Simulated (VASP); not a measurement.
# Te3As2 (P1) in VASP: notebook

One crystal, Te3As2, is run at these levels: PBE; tasks: single point, molecular dynamics.

All numbers are computed with VASP 6.6.1; they aren't measurements. Logs are shortened: lines on timing, memory, paths and dates and some standing lists are left out, and cuts for length are marked.

## 1. The structure

The typed cell holds 10 atoms: a = 4.118 Å, b = 7.519 Å, c = 9.811 Å, α = 83.22°, β = 89.63°, γ = 106.87°.

The cell was built by a generator and needn't be a form met in nature.

## 2. Single point, PBE

The input, INCAR:

```
SYSTEM = Te3As2
  PREC = Accurate
  ENCUT = 520
  EDIFF = 1E-7
  ISMEAR = -1
  SIGMA = 0.1
  LREAL = .False.
  LASPH = .True.
  NELM = 80
  ALGO = Fast
  ISIF = 2
  LWAVE = .False.
  LCHARG = .False.
  GGA = PE
  NBANDS = 39
```

The input, KPOINTS:

```
Automatic mesh
0
Gamma
  4 2 2
  0 0 0
```

The input, POSCAR:

```
Te3As2
1.0
   -0.0350430000      4.1179800000     -0.0164520000
    7.2123490000     -2.1215570000     -0.1212170000
    1.0530580000      0.0327440000     -9.7537690000
As Te
4 6
Direct
    0.6500099263      0.2713432161      0.5427016598
    0.4359941551      0.7372993921      0.4298642713
    0.1996330898      0.3848733759      0.8286016862
    0.8151363142      0.5950739879      0.1345695488
    0.9565505759      0.0782485143      0.7073217317
    0.9882885087      0.8939712795      0.2782712161
    0.8205484172      0.5444920878      0.6652525439
    0.2000378090      0.4323239641      0.3503003776
    0.3021006426      0.7527051565      0.9639167361
    0.5999723104      0.2119755706      0.0401991489
```

Potentials or basis: VASP PAW PBE potentials, release 64 (As, Te).

Command:

```
$ cat potpaw_PBE.64/As/POTCAR potpaw_PBE.64/Te/POTCAR > POTCAR
$ mpirun -np 1 vasp_std > vasp.out
```

OUTCAR:

```text
SYSTEM = Te3As2
   PREC = Accurate
   ENCUT = 520
   EDIFF = 1E-7
   ISMEAR = -1
   LREAL = .False.
   LASPH = .True.
   NELM = 80
   ISIF = 2
   GGA = PE

 ion  position               nearest neighbor table
   1  0.650  0.271  0.543-   7 2.43   5 2.62   8 2.82   8 3.04   5 3.14
   2  0.436  0.737  0.430-   8 2.44   6 2.60   6 2.81   7 3.25   7 3.30
   3  0.200  0.385  0.829-   5 2.66   7 2.67   7 2.87  10 3.06  10 3.09   9 3.13
   4  0.815  0.595  0.135-   9 2.52   6 2.72   8 3.01  10 3.02   9 3.11   8 3.15
   5  0.957  0.078  0.707-   1 2.62   3 2.66   1 3.14
   6  0.988  0.894  0.278-   2 2.60   4 2.72   2 2.81  10 3.55
   7  0.821  0.544  0.665-   1 2.43   3 2.67   3 2.87   2 3.25   2 3.30
   8  0.200  0.432  0.350-   2 2.44   1 2.82   4 3.01   1 3.04   4 3.15
   9  0.302  0.753  0.964-   4 2.52   4 3.11   3 3.13  10 3.49
  10  0.600  0.212  0.040-   4 3.02   3 3.06   3 3.09   9 3.49   6 3.55

  LATTYP: Found a triclinic cell.
 ALAT       =     4.1181619639
 B/A-ratio  =     2.5895182685
 C/A-ratio  =     1.8257873294
 COS(alpha) =     0.0034845947
 COS(beta)  =     0.2902492531
 COS(gamma) =     0.3920562647

  Lattice vectors:

 A1 = (  -0.0350430000,   4.1179800000,  -0.0164520000)
 A2 = (   1.0180150000,   4.1507240000,  -9.7702210000)
 A3 = (  -7.2123490000,   2.1215570000,   0.1212170000)

Analysis of symmetry for initial positions (statically):
=====================================================================
 Subroutine PRICEL returns:
 Original cell was already a primitive cell.

 Routine SETGRP: Setting up the symmetry group for a
 triclinic supercell.

 Subroutine GETGRP returns: Found  1 space group operations
 (whereof  1 operations were pure point group operations)
 out of a pool of  2 trial point group operations.

The static configuration has the point symmetry C_1 .

Analysis of symmetry for dynamics (positions and initial velocities):
=====================================================================
 Subroutine PRICEL returns:
 Original cell was already a primitive cell.

 Routine SETGRP: Setting up the symmetry group for a
 triclinic supercell.

 Subroutine GETGRP returns: Found  1 space group operations
 (whereof  1 operations were pure point group operations)
 out of a pool of  2 trial point group operations.

The dynamic configuration has the point symmetry C_1 .

 Subroutine INISYM returns: Found  1 space group operations
 (whereof  1 operations are pure point group operations),
 and found     1 'primitive' translations

----------------------------------------------------------------------------------------

                                     Primitive cell

  volume of cell :     288.3984

  direct lattice vectors                    reciprocal lattice vectors
    -0.035043000  4.117980000 -0.016452000     0.071765822  0.243482438  0.008565526
     7.212349000 -2.121557000 -0.121217000     0.139270161  0.001245244  0.015040374
     1.053058000  0.032744000 -9.753769000    -0.001851859 -0.000426165 -0.102725835

  length of vectors
     4.118161964  7.518887934  9.810505238     0.253983069  0.140085478  0.102743410

  position of ions in fractional coordinates (direct lattice)
     0.650009926  0.271343216  0.542701660
     0.435994155  0.737299392  0.429864271
     0.199633090  0.384873376  0.828601686
     0.815136314  0.595073988  0.134569549
     0.956550576  0.078248514  0.707321732
     0.988288509  0.893971280  0.278271216
     0.820548417  0.544492088  0.665252544
     0.200037809  0.432323964  0.350300378
     0.302100643  0.752705156  0.963916736
     0.599972310  0.211975571  0.040199149

  ion indices of the primitive-cell ions
   primitive index   ion index
                 1           1
                 2           2
                 3           3
                 4           4
                 5           5
                 6           6
                 7           7
                 8           8
                 9           9
                10          10

----------------------------------------------------------------------------------------

 KPOINTS: Automatic mesh

Automatic generation of k-mesh.
 Grid dimensions read from file:
 generate k-points for:    4    2    2

 Generating k-lattice:

  Cartesian coordinates                     Fractional coordinates (reciprocal lattice)
     0.017941456  0.060870609  0.002141382     0.250000000 -0.000000000 -0.000000000
     0.069635080  0.000622622  0.007520187     0.000000000  0.500000000 -0.000000000
    -0.000925929 -0.000213083 -0.051362918     0.000000000  0.000000000  0.500000000

  Length of vectors
     0.063495767  0.070042739  0.051371705

  Shift w.r.t. Gamma in fractional coordinates (k-lattice)
     0.000000000  0.000000000  0.000000000

 Subroutine IBZKPT returns following result:
 ===========================================

 Found     12 irreducible k-points:

 Following reciprocal coordinates:
            Coordinates               Weight
  0.000000  0.000000  0.000000      1.000000
  0.250000 -0.000000  0.000000      2.000000
  0.500000 -0.000000  0.000000      1.000000
 -0.000000  0.500000 -0.000000      1.000000
  0.250000  0.500000 -0.000000      2.000000
  0.500000  0.500000  0.000000      1.000000
  0.000000  0.000000  0.500000      1.000000
  0.250000 -0.000000  0.500000      2.000000
  0.500000  0.000000  0.500000      1.000000
 -0.000000  0.500000  0.500000      1.000000
  0.250000  0.500000  0.500000      2.000000
  0.500000  0.500000  0.500000      1.000000
   k-points           NKPTS =     12   k-points in BZ     NKDIM =     12   number of bands    NBANDS=     39
   number of dos      NEDOS =    301   number of ions     NIONS =     10
   total plane-waves  NPLWV = 143360
   dimension x,y,z NGX =    32 NGY =   56 NGZ =   80
   dimension x,y,z NGXF=    64 NGYF=  112 NGZF=  160
   ions per type =               4   6
   NGX,Y,Z   is equivalent  to a cutoff of  12.92, 12.38, 13.56 a.u.
   NGXF,Y,Z  is equivalent  to a cutoff of  25.84, 24.76, 27.11 a.u.
 SYSTEM =  Te3As2
   PREC   = accura    normal or accurate (medium, high low for compatibility)
   ISTART =      0    job   : 0-new  1-cont  2-samecut
   ICHARG =      2    charge: 1-file 2-atom 10-const
   ISPIN  =      1    spin polarized calculation?
   LNONCOLLINEAR =      F non collinear calculations
   LSORBIT =      F    spin-orbit coupling
   LASPH  =      T    aspherical Exc in radial PAW
   ENCUT  =  520.0 eV  38.22 Ry    6.18 a.u.   7.66 13.98 18.24*2*pi/ulx,y,z
   NELM   =     80;   NELMIN=  2; NELMDL= -5     # of ELM steps
   EDIFF  = 0.1E-06   stopping-criterion for ELM
   LREAL  =      F    real-space projection
   EDIFFG = 0.1E-05   stopping-criterion for IOM
   NSW    =      0    number of steps for IOM
   IBRION =     -1    ionic relax: 0-MD 1-quasi-New 2-CG
   NFREE  =      0    steps in history (QN), initial steepest desc. (CG)
   ISIF   =      2    stress and relaxation
   ISYM   =      2    0-nonsym 1-usesym 2-fastsym
   POTIM  = 0.5000    time-step for ionic-motion
   TEBEG  =    0.0;   TEEND  =   0.0 temperature during run
   PSTRESS=    0.0 pullay stress
   NELECT =      56.0000    total number of electrons
   NUPDOWN=      -1.0000    fix difference up-down
   EMIN   =  10.00;   EMAX   =-10.00  energy-range for DOS
   EFERMI =   0.00;   METHOD = LEGACY
   ISMEAR =    -1;   SIGMA  =   0.10  broadening in eV -4-tet -1-fermi 0-gaus
   EFERMI_NEDOS =   21; number of points for ismear=-14 and -15
   IALGO  =     68    algorithm
   IMIX   =      4    mixing-type and parameters
     AMIX     =   0.40;   BMIX     =  1.00
     AMIX_MAG =   1.60;   BMIX_MAG =  1.00
  volume/ion in A,a.u.               =      28.84       194.62
  Fermi-wavevector in a.u.,A,eV,Ry     =   0.947996  1.791453 12.227511  0.898697
  Thomas-Fermi vector in A             =   2.076143
   LORBIT       =      0    0 simple, 1 ext, 2 COOP (PROOUT), +10 PAW based schemes
   GGA     = PE    functional components
   LHFCALC =     F    Hartree Fock is set to
   AEXX    =    0.0000 exact exchange contribution
   IVDW    =     0    specifies the selected vdW correction
   LEPSILON=     F    determine dielectric tensor
   LRPA    =     F    only Hartree local field effects (RPA)
 non-spin polarized calculation
 RMM-DIIS sequential band-by-band and
  energy-cutoff  :      520.00
  volume of cell :      288.40
 maximum number of plane-waves:      7784
 NGX is ok and might be reduce to    32
   NGX = 15   NGY = 27   NGZ = 37

 number of electron      55.9999999 magnetization

 Free energy of the ion-electron system (eV)
  ---------------------------------------------------
  ext. energy  EPLUGINS =         0.00000000
  ---------------------------------------------------
  free energy    TOTEN  =       -35.90927483 eV

  energy without entropy =      -35.82528308  energy(sigma->0) =      -35.86727896

 E-fermi :   5.7105     XC(G=0):  -9.3137

 val. band max:        5.6747119126   @ k =   0.0000   0.0000   0.5000
 cond. band min:       6.0010277060   @ k =  -0.0000   0.5000  -0.0000
 fundamental gap:      0.3263157934
 Fermi energy:         5.7105251372

 k-point     1 :       0.0000    0.0000    0.0000
  band No.  band energies     occupation
      1      -9.0741      2.00000
      2      -8.1516      2.00000
      3      -7.1652      2.00000
      4      -6.2707      2.00000
      5      -5.8392      2.00000
      6      -5.3112      2.00000
[... 31 lines left out ...]
     38       8.7357      0.00000
     39       8.9119      0.00000

 k-point     2 :       0.2500   -0.0000    0.0000
  band No.  band energies     occupation
      1      -8.6412      2.00000
      2      -7.8029      2.00000
      3      -6.8696      2.00000
      4      -5.9640      2.00000
      5      -5.7274      2.00000
      6      -5.4541      2.00000
[... 409 lines left out ...]
     38       9.3987      0.00000
     39       9.5745      0.00000

 k-point    12 :       0.5000    0.5000    0.5000
  band No.  band energies     occupation
      1      -7.7872      2.00000
      2      -7.3014      2.00000
      3      -6.9303      2.00000
      4      -6.3293      2.00000
      5      -5.5753      2.00000
      6      -4.9171      2.00000
[... 31 lines left out ...]
     38       9.3166      0.00000
     39       9.7648      0.00000

------------------------ aborting loop because EDIFF is reached ----------------------------------------

  FORCE on cell =-STRESS in cart. coord.  units (eV):
  Direction    XX          YY          ZZ          XY          YZ          ZX
  --------------------------------------------------------------------------------------
  -------------------------------------------------------------------------------------
  Total       15.5433809      6.6710223      9.5460437     -0.6682247      1.4873108     -3.2930808
  in kB       86.3501853     37.0604064     53.0323903     -3.7122766      8.2626530    -18.2944841
  external PRESSURE =      58.8143273 kB  Pullay stress =       0.0000000 kB

 VOLUME and BASIS-vectors are now :
 -----------------------------------------------------------------------------
  energy-cutoff  :      520.00
  volume of cell :      288.40
      direct lattice vectors                 reciprocal lattice vectors
    -0.035043000  4.117980000 -0.016452000     0.071765822  0.243482438  0.008565526
     7.212349000 -2.121557000 -0.121217000     0.139270161  0.001245244  0.015040374
     1.053058000  0.032744000 -9.753769000    -0.001851859 -0.000426165 -0.102725835

 POSITION                                       TOTAL-FORCE (eV/Angst)
 -----------------------------------------------------------------------------------
      2.50574      2.11883     -5.33697        -2.079424     -0.653288      1.267767
      5.75505      0.24527     -4.28934         1.739034     -0.281497     -1.437899
      3.64141      0.03269     -8.13193        -0.266513      0.333674     -2.107572
      4.40503      2.09864     -1.39810        -1.364117     -0.831502      0.169635
      1.27569      3.79621     -6.92427        -1.006411      0.886214     -0.146080
      6.70604      2.18225     -2.83882         1.469891      0.141996      0.152505
      4.59886      2.24561     -6.56822         2.714676     -0.757181     -0.516553
      3.47995     -0.08198     -3.47244        -1.958382     -0.032377      1.494650
      6.43325     -0.32130     -9.49803         0.110441      1.122496      0.740991
      1.55015      2.02227     -0.42766         0.640805      0.071464      0.382556
 -----------------------------------------------------------------------------------
    total drift:                               -0.000073      0.000157      0.000014

  FREE ENERGIE OF THE ION-ELECTRON SYSTEM (eV)
  ---------------------------------------------------
  free  energy   TOTEN  =       -35.9092748325 eV

  energy  without entropy=      -35.8252830803  energy(sigma->0) =      -35.86727896
```

Run time: 4.4 min. Hardware: 1 thread of Intel Xeon Platinum 8488C (Sapphire Rapids), shared host; peak memory 0.41 GiB.

Results:

- Free energy: -35.9093 eV
- Pressure: 5.9 GPa
- Largest force: 2.865 eV/Å
- Band gap on the k mesh: none (metal or under the smearing width)

Forces on the atoms (eV/Å):
```
As  -2.079 -0.653  1.268
As   1.739 -0.281 -1.438
As  -0.267  0.334 -2.108
As  -1.364 -0.832  0.170
Te  -1.006  0.886 -0.146
Te   1.470  0.142  0.153
Te   2.715 -0.757 -0.517
Te  -1.958 -0.032  1.495
Te   0.110  1.122  0.741
Te   0.641  0.071  0.383
```

Caveat: the k mesh is coarse (spacing up to 0.44 Å⁻¹), so the values aren't converged; forces of over 1 eV/Å show positions far from the minimum, so gaps and moduli don't describe the material at rest. Spin-orbit coupling is left out, which matters for the levels of Te.

## 3. Single point, PBE

The input, INCAR:

```
ALGO = Fast ; EDIFF = 1E-6
ENCUT = 520 ; GGA = PE
ISIF = 2 ; ISMEAR = -1
LASPH = T ; LCHARG = F
LREAL = F ; LWAVE = F
NBANDS = 39 ; NELM = 60
PREC = Accurate ; SIGMA = 0.1
```

The input, KPOINTS:

```
k-points
0
Gamma
  4 2 2
```

The input, POSCAR:

```
Te3As2
1.0
   -0.0350430000      4.1179800000     -0.0164520000
    7.2123490000     -2.1215570000     -0.1212170000
    1.0530580000      0.0327440000     -9.7537690000
As Te
4 6
Direct
    0.6418621139      0.2661170018      0.5355802644
    0.4236952894      0.7406233002      0.4389756647
    0.2152440340      0.3893146787      0.8444800413
    0.8063410140      0.5811320283      0.1392179778
    0.9574273767      0.0828129214      0.7053366828
    0.9977646334      0.9040022329      0.2728273899
    0.8184075132      0.5396084558      0.6721025320
    0.1959172846      0.4212869787      0.3406999515
    0.3192280228      0.7573435755      0.9632589355
    0.5962754995      0.2134399240      0.0367207311
```

Potentials or basis: VASP PAW PBE potentials, release 64 (As, Te).

Command:

```
$ cat potpaw_PBE.64/As/POTCAR potpaw_PBE.64/Te/POTCAR > POTCAR
$ mpirun -np 1 vasp_std > vasp.out
```

Wall time 2.2 min (1 thread of Intel Xeon Platinum 8488C (Sapphire Rapids), shared host); peak memory 0.41 GiB.

It converged, with:

```
Free energy            : -36.7046 eV
Pressure               : 3.1 GPa
Largest force          : 2.040 eV/Å
Band gap on the k mesh : 0.17 eV, indirect (least direct gap 0.53 eV)
```

Forces in eV/Å, atoms in the order of the input:
```
As  -1.196 -0.482  0.312
As   0.536 -0.050 -0.152
As  -0.440  0.021 -1.132
As  -0.556 -0.345  0.472
Te  -0.798  0.923 -0.183
Te   0.528 -0.217 -0.427
Te   1.888 -0.750  0.176
Te  -0.210 -0.031  0.631
Te  -0.303  0.681  0.237
Te   0.551  0.250  0.064
```

Stress tensor (GPa, compression positive):
```
 4.58 -1.03 -0.43
-1.03  1.84  0.41
-0.43  0.41  2.99
```

Levels at points of the mesh, in eV from the valence-band top:
```csv
k point,band 26,band 27,band 28,band 29,band 30,band 31
"(0.00, 0.00, 0.00)",-0.58,-0.36,-0.20,0.55,0.93,1.31
"(0.50, 0.00, 0.00)",-1.14,-0.54,-0.35,0.68,1.62,1.72
"(0.00, 0.50, 0.00)",-0.75,-0.66,-0.41,0.30,0.69,0.84
"(0.50, 0.50, 0.00)",-0.96,-0.73,-0.34,1.21,1.42,1.55
"(0.00, 0.00, 0.50)",-0.37,-0.36,-0.17,0.41,0.59,1.12
"(0.50, 0.00, 0.50)",-0.99,-0.72,0.00,0.93,0.97,1.35
"(0.00, 0.50, 0.50)",-0.72,-0.49,-0.36,0.17,0.58,0.77
"(0.50, 0.50, 0.50)",-0.85,-0.77,-0.18,0.63,1.13,1.61
```

Caveat: the k mesh is coarse (spacing up to 0.44 Å⁻¹), so the values aren't converged; spin-orbit coupling is left out, which moves the levels of the heavy elements; forces of over 1 eV/Å show positions far from the minimum, so gaps and moduli don't describe the material at rest. A k mesh can miss the band edges.

(Continued in part 2 of 2.)
